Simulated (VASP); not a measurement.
# Na3TeF (Pm-3m) in VASP: notebook, part 2 of 2

VASP 6.6.1. The steps go on from the part before.

### Step 4. Single point, PBE (19.54 Å³/atom)

This run uses another cell than the first one, of 19.54 Å³/atom.

INCAR

```
PREC = Accurate
ENCUT = 600
EDIFF = 1E-6
ISMEAR = 0
SIGMA = 0.02
LREAL = False
LASPH = True
NELM = 120
ALGO = Normal
ISIF = 2
LWAVE = False
LCHARG = False
GGA = PE
NBANDS = 25
GGA_COMPAT = False
```

KPOINTS

```
regular mesh
0
Gamma
  6 6 6
```

POSCAR

```
Na3TeF
1.0
    4.6058000000      0.0000000000      0.0000000000
    0.0000000000      4.6058000000      0.0000000000
    0.0000000000      0.0000000000      4.6058000000
Te F Na
1 1 3
Direct
    0.0000000000      0.0000000000      0.0000000000
    0.5000000000      0.5000000000      0.5000000000
    0.5000000000      0.5000000000      0.0000000000
    0.5000000000      0.0000000000      0.5000000000
    0.0000000000      0.5000000000      0.5000000000
```

Potentials or basis: VASP PAW PBE potentials, release 64 (Te, F, Na_pv).

On the command line:

```sh
> cat potpaw_PBE.64/Te/POTCAR potpaw_PBE.64/F/POTCAR potpaw_PBE.64/Na_pv/POTCAR > POTCAR
> mpirun -np 1 vasp_std > vasp.out
```

OUTCAR:

```text
PREC = Accurate
   ENCUT = 600
   EDIFF = 1E-6
   ISMEAR = 0
   LREAL = False
   LASPH = True
   NELM = 120
   ISIF = 2
   GGA = PE

 ion  position               nearest neighbor table
   1  0.000  0.000  0.000-
   2  0.500  0.500  0.500-   3 2.30   4 2.30   5 2.30   3 2.30   4 2.30   5 2.30
   3  0.500  0.500  0.000-   2 2.30   2 2.30
   4  0.500  0.000  0.500-   2 2.30   2 2.30
   5  0.000  0.500  0.500-   2 2.30   2 2.30

  LATTYP: Found a simple cubic cell.
 ALAT       =     4.6058000000

  Lattice vectors:

 A1 = (   4.6058000000,   0.0000000000,   0.0000000000)
 A2 = (   0.0000000000,   4.6058000000,   0.0000000000)
 A3 = (   0.0000000000,   0.0000000000,   4.6058000000)

Analysis of symmetry for initial positions (statically):
=====================================================================
 Subroutine PRICEL returns:
 Original cell was already a primitive cell.

 Routine SETGRP: Setting up the symmetry group for a
 simple cubic supercell.

 Subroutine GETGRP returns: Found 48 space group operations
 (whereof 48 operations were pure point group operations)
 out of a pool of 48 trial point group operations.

The static configuration has the point symmetry O_h .

Analysis of symmetry for dynamics (positions and initial velocities):
=====================================================================
 Subroutine PRICEL returns:
 Original cell was already a primitive cell.

 Routine SETGRP: Setting up the symmetry group for a
 simple cubic supercell.

 Subroutine GETGRP returns: Found 48 space group operations
 (whereof 48 operations were pure point group operations)
 out of a pool of 48 trial point group operations.

The dynamic configuration has the point symmetry O_h .

 Subroutine INISYM returns: Found 48 space group operations
 (whereof 48 operations are pure point group operations),
 and found     1 'primitive' translations

----------------------------------------------------------------------------------------

                                     Primitive cell

  volume of cell :      97.7046

  direct lattice vectors                    reciprocal lattice vectors
     4.605800000  0.000000000  0.000000000     0.217117547  0.000000000  0.000000000
     0.000000000  4.605800000  0.000000000     0.000000000  0.217117547  0.000000000
     0.000000000  0.000000000  4.605800000     0.000000000  0.000000000  0.217117547

  length of vectors
     4.605800000  4.605800000  4.605800000     0.217117547  0.217117547  0.217117547

  position of ions in fractional coordinates (direct lattice)
     0.000000000  0.000000000  0.000000000
     0.500000000  0.500000000  0.500000000
     0.500000000  0.500000000  0.000000000
     0.500000000  0.000000000  0.500000000
     0.000000000  0.500000000  0.500000000

  ion indices of the primitive-cell ions
   primitive index   ion index
                 1           1
                 2           2
                 3           3
                 4           4
                 5           5

----------------------------------------------------------------------------------------

 KPOINTS: regular mesh

Automatic generation of k-mesh.
 Grid dimensions read from file:
 generate k-points for:    6    6    6

 Generating k-lattice:

  Cartesian coordinates                     Fractional coordinates (reciprocal lattice)
     0.036186258  0.000000000  0.000000000     0.166666667  0.000000000  0.000000000
     0.000000000  0.036186258  0.000000000     0.000000000  0.166666667  0.000000000
     0.000000000  0.000000000  0.036186258     0.000000000  0.000000000  0.166666667

  Length of vectors
     0.036186258  0.036186258  0.036186258

  Shift w.r.t. Gamma in fractional coordinates (k-lattice)
     0.000000000  0.000000000  0.000000000

 Subroutine IBZKPT returns following result:
 ===========================================

 Found     20 irreducible k-points:

 Following reciprocal coordinates:
            Coordinates               Weight
  0.000000  0.000000  0.000000      1.000000
  0.166667  0.000000  0.000000      6.000000
  0.333333  0.000000  0.000000      6.000000
  0.500000  0.000000  0.000000      3.000000
  0.166667  0.166667  0.000000     12.000000
  0.333333  0.166667  0.000000     24.000000
[... 12 lines left out ...]
  0.500000  0.500000  0.333333      6.000000
  0.500000  0.500000  0.500000      1.000000
   k-points           NKPTS =     20   k-points in BZ     NKDIM =     20   number of bands    NBANDS=     25
   number of dos      NEDOS =    301   number of ions     NIONS =      5
   total plane-waves  NPLWV =  64000
   dimension x,y,z NGX =    40 NGY =   40 NGZ =   40
   dimension x,y,z NGXF=    80 NGYF=   80 NGZF=   80
   ions per type =               1   1   3
   NGX,Y,Z   is equivalent  to a cutoff of  14.44, 14.44, 14.44 a.u.
   NGXF,Y,Z  is equivalent  to a cutoff of  28.88, 28.88, 28.88 a.u.
 SYSTEM =  unknown system
   PREC   = accura    normal or accurate (medium, high low for compatibility)
   ISTART =      0    job   : 0-new  1-cont  2-samecut
   ICHARG =      2    charge: 1-file 2-atom 10-const
   ISPIN  =      1    spin polarized calculation?
   LNONCOLLINEAR =      F non collinear calculations
   LSORBIT =      F    spin-orbit coupling
   LASPH  =      T    aspherical Exc in radial PAW
   ENCUT  =  600.0 eV  44.10 Ry    6.64 a.u.   9.20  9.20  9.20*2*pi/ulx,y,z
   NELM   =    120;   NELMIN=  2; NELMDL= -5     # of ELM steps
   EDIFF  = 0.1E-05   stopping-criterion for ELM
   LREAL  =      F    real-space projection
   EDIFFG = 0.1E-04   stopping-criterion for IOM
   NSW    =      0    number of steps for IOM
   IBRION =     -1    ionic relax: 0-MD 1-quasi-New 2-CG
   NFREE  =      0    steps in history (QN), initial steepest desc. (CG)
   ISIF   =      2    stress and relaxation
   ISYM   =      2    0-nonsym 1-usesym 2-fastsym
   POTIM  = 0.5000    time-step for ionic-motion
   TEBEG  =    0.0;   TEEND  =   0.0 temperature during run
   PSTRESS=    0.0 pullay stress
   NELECT =      34.0000    total number of electrons
   NUPDOWN=      -1.0000    fix difference up-down
   EMIN   =  10.00;   EMAX   =-10.00  energy-range for DOS
   EFERMI =   0.00;   METHOD = LEGACY
   ISMEAR =     0;   SIGMA  =   0.02  broadening in eV -4-tet -1-fermi 0-gaus
   EFERMI_NEDOS =   21; number of points for ismear=-14 and -15
   IALGO  =     38    algorithm
   IMIX   =      4    mixing-type and parameters
     AMIX     =   0.40;   BMIX     =  1.00
     AMIX_MAG =   1.60;   BMIX_MAG =  1.00
  volume/ion in A,a.u.               =      19.54       131.87
  Fermi-wavevector in a.u.,A,eV,Ry     =   1.151497  2.176013 18.040575  1.325945
  Thomas-Fermi vector in A             =   2.288154
   LORBIT       =      0    0 simple, 1 ext, 2 COOP (PROOUT), +10 PAW based schemes
   GGA     = PE    functional components
   LHFCALC =     F    Hartree Fock is set to
   AEXX    =    0.0000 exact exchange contribution
   IVDW    =     0    specifies the selected vdW correction
   LEPSILON=     F    determine dielectric tensor
   LRPA    =     F    only Hartree local field effects (RPA)
 non-spin polarized calculation
 Gauss-broadening in eV      SIGMA  =   0.02
  energy-cutoff  :      600.00
  volume of cell :       97.70
 maximum number of plane-waves:      3292
 NGX is ok and might be reduce to    40
   NGX = 19   NGY = 19   NGZ = 19

 number of electron      34.0000004 magnetization

 Free energy of the ion-electron system (eV)
  ---------------------------------------------------
  ext. energy  EPLUGINS =         0.00000000
  ---------------------------------------------------
  free energy    TOTEN  =       -17.04295931 eV

  energy without entropy =      -17.04295931  energy(sigma->0) =      -17.04295931

 E-fermi :   2.5934     XC(G=0):  -8.7858

 val. band max:        2.4845903521   @ k =   0.5000   0.5000   0.0000
 cond. band min:       4.9439975979   @ k =   0.0000   0.0000   0.0000
 fundamental gap:      2.4594072458
 Fermi energy:         2.5933814128

 k-point     1 :       0.0000    0.0000    0.0000
  band No.  band energies     occupation
      1     -20.6783      2.00000
      2     -20.6783      2.00000
      3     -20.6783      2.00000
      4     -20.6237      2.00000
      5     -20.6237      2.00000
      6     -20.6237      2.00000
[... 549 lines left out ...]
     24      12.3187      0.00000
     25      14.6138      0.00000

------------------------ aborting loop because EDIFF is reached ----------------------------------------

  FORCE on cell =-STRESS in cart. coord.  units (eV):
  Direction    XX          YY          ZZ          XY          YZ          ZX
  --------------------------------------------------------------------------------------
  -------------------------------------------------------------------------------------
  Total        1.7107569      1.7107569      1.7107569     -0.0000000      0.0000000     -0.0000000
  in kB       28.0532807     28.0532807     28.0532807     -0.0000000      0.0000000     -0.0000000
  external PRESSURE =      28.0532807 kB  Pullay stress =       0.0000000 kB

 VOLUME and BASIS-vectors are now :
 -----------------------------------------------------------------------------
  energy-cutoff  :      600.00
  volume of cell :       97.70
      direct lattice vectors                 reciprocal lattice vectors
     4.605800000  0.000000000  0.000000000     0.217117547  0.000000000  0.000000000
     0.000000000  4.605800000  0.000000000     0.000000000  0.217117547  0.000000000
     0.000000000  0.000000000  4.605800000     0.000000000  0.000000000  0.217117547

 POSITION                                       TOTAL-FORCE (eV/Angst)
 -----------------------------------------------------------------------------------
      0.00000      0.00000      0.00000         0.000000      0.000000      0.000000
      2.30290      2.30290      2.30290         0.000000      0.000000      0.000000
      2.30290      2.30290      0.00000         0.000000      0.000000      0.000000
      2.30290      0.00000      2.30290         0.000000      0.000000      0.000000
      0.00000      2.30290      2.30290         0.000000      0.000000      0.000000
 -----------------------------------------------------------------------------------
    total drift:                               -0.000000      0.000000     -0.000000

  FREE ENERGIE OF THE ION-ELECTRON SYSTEM (eV)
  ---------------------------------------------------
  free  energy   TOTEN  =       -17.0429593089 eV

  energy  without entropy=      -17.0429593089  energy(sigma->0) =      -17.04295931
```

OSZICAR:

```text
N       E                     dE             d eps       ncg     rms          rms(c)
DAV:   1     0.348941409631E+03    0.34894E+03   -0.18651E+04  1000   0.164E+03
DAV:   2     0.168927121924E+02   -0.33205E+03   -0.31739E+03  1032   0.437E+02
DAV:   3    -0.172874784793E+02   -0.34180E+02   -0.33887E+02  1222   0.139E+02
DAV:   4    -0.183168253927E+02   -0.10293E+01   -0.10279E+01  1164   0.245E+01
DAV:   5    -0.183443747099E+02   -0.27549E-01   -0.27546E-01  1269   0.408E+00    0.630E+00
DAV:   6    -0.171240599312E+02    0.12203E+01   -0.38988E+00  1501   0.115E+01    0.259E+00
DAV:   7    -0.170659107907E+02    0.58149E-01   -0.10964E-01  1215   0.241E+00    0.167E+00
DAV:   8    -0.170418129970E+02    0.24098E-01   -0.58752E-02  1667   0.279E+00    0.277E-01
DAV:   9    -0.170427608087E+02   -0.94781E-03   -0.69226E-03  1374   0.618E-01    0.112E-01
DAV:  10    -0.170429440198E+02   -0.18321E-03   -0.71248E-04  1328   0.202E-01    0.469E-02
DAV:  11    -0.170429651073E+02   -0.21088E-04   -0.43666E-05  1162   0.579E-02    0.326E-02
DAV:  12    -0.170429594198E+02    0.56875E-05   -0.27405E-05  1235   0.419E-02    0.906E-03
DAV:  13    -0.170429593089E+02    0.11091E-06   -0.16601E-06  1017   0.103E-02
   1 F= -.17042959E+02 E0= -.17042959E+02  d E =-.221257E-16
```

Wall time 36 s (1 thread of Intel Xeon 8481C, shared host); peak memory 0.26 GiB.

What came out:

| Property | Result |
| --- | --- |
| Free energy | -17.0430 eV |
| Pressure | 2.8 GPa |
| Band gap on the k mesh | 2.46 eV (least direct gap 2.72 eV) |

Levels at points of the mesh, in eV from the valence-band top:
| k point | band 14 | band 15 | band 16 | band 17 | band 18 | band 19 | band 20 | band 21 |
| --- | --- | --- | --- | --- | --- | --- | --- | --- |
| (0.00, 0.00, 0.00) | -4.52 | -0.27 | -0.27 | -0.27 | 2.46 | 4.16 | 4.16 | 8.41 |
| (0.50, 0.00, 0.00) | -4.50 | -2.35 | -0.21 | -0.21 | 4.08 | 4.83 | 6.51 | 6.51 |
| (0.50, 0.50, 0.00) | -4.50 | -1.66 | -1.66 | 0.00 | 3.23 | 4.74 | 6.50 | 6.50 |
| (0.50, 0.50, 0.50) | -4.73 | -1.56 | -1.56 | -1.56 | 4.34 | 4.34 | 4.34 | 6.73 |

Caveat: spin-orbit coupling is left out, which moves the levels of the heavy elements. A k mesh can miss the band edges.

### Step 5. Summary

| cell | k mesh | smearing | gap on the mesh (eV) | pressure (GPa) |
| --- | --- | --- | --- | --- |
| a = 4.708 Å, 5 atoms | 4 × 4 × 4 | gaussian 0.05 eV | 2.15 | 0.4 |
| a = 4.700 Å, 5 atoms | 4 × 4 × 4 | gaussian 0.05 eV | 2.18 | 0.6 |
| a = 4.606 Å, 5 atoms | 6 × 6 × 6 | gaussian 0.02 eV | 2.46 | 2.8 |

Alike in all rows: task single point; level PBE; potentials or basis VASP PAW PBE potentials, release 64 (Te, F, Na_pv); no spin polarisation; cutoff (eV) 600.

Caveats: spin-orbit coupling is left out, which moves the levels of the heavy elements.

Absolute energies hang on the potentials; compare differences alone.
